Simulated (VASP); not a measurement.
```
CELL_PARAMETERS angstrom
     -1.59356     1.59356     1.59356
      1.59356    -1.59356     1.59356
      1.59356     1.59356    -1.59356
ATOMIC_POSITIONS crystal
  W  0.00000 0.00000 0.00000
```

The numbers are results of PBE GGA, VASP's PBE PAW potentials (set 64) (plane waves; VASP), not measurements. Numerical set-up: 480 eV cut-off, 20×20×20 Γ-centred mesh, first-order Methfessel-Paxton smearing of 0.10 eV, potentials W_sv.

Stress in GPa, positive for a compressed cell; the cube axes lie along x, y and z, and the ions stay on their sites.

| strain | σxx | σyy | σzz |
|---|---|---|---|
| none | -0.61 | -0.61 | -0.61 |
| εxx = +0.5 %, εyy = +0.5 % | -4.14 | -4.14 | -2.46 |
| εxx = -0.5 %, εyy = -0.5 % | 3.13 | 3.13 | 1.33 |
| εxx = +1.0 %, εyy = +1.0 % | -7.48 | -7.48 | -4.23 |
| εxx = -1.0 %, εyy = -1.0 % | 7.07 | 7.07 | 3.36 |
| εxx = +1.5 %, εyy = +1.5 % | -10.62 | -10.62 | -5.91 |
| εxx = -1.5 %, εyy = -1.5 % | 11.18 | 11.18 | 5.53 |
| εxx = +2.0 %, εyy = +2.0 % | -13.58 | -13.58 | -7.53 |
| εxx = -2.0 %, εyy = -2.0 % | 15.44 | 15.44 | 7.86 |

**Question.** Fit C11 and C12 to these rows, and predict the stress for εxx = -3.0 %, εyy = -3.0 %.

**Answer.** Least squares on Δσ_i = −C11 ε_i − C12 (ε_j + ε_k) over all components shown gives C11 = 535 GPa and C12 = 191 GPa, and so σxx, σyy, σzz = 21.17, 21.17, 10.87 GPa. The run gave 24.52, 24.52, 13.01 GPa; the difference holds the non-linear terms and numerical noise.

Left out are shears, moved atoms, failed runs and, from the fit, strains over 2.5 %.

The compound is W in the bcc structure.
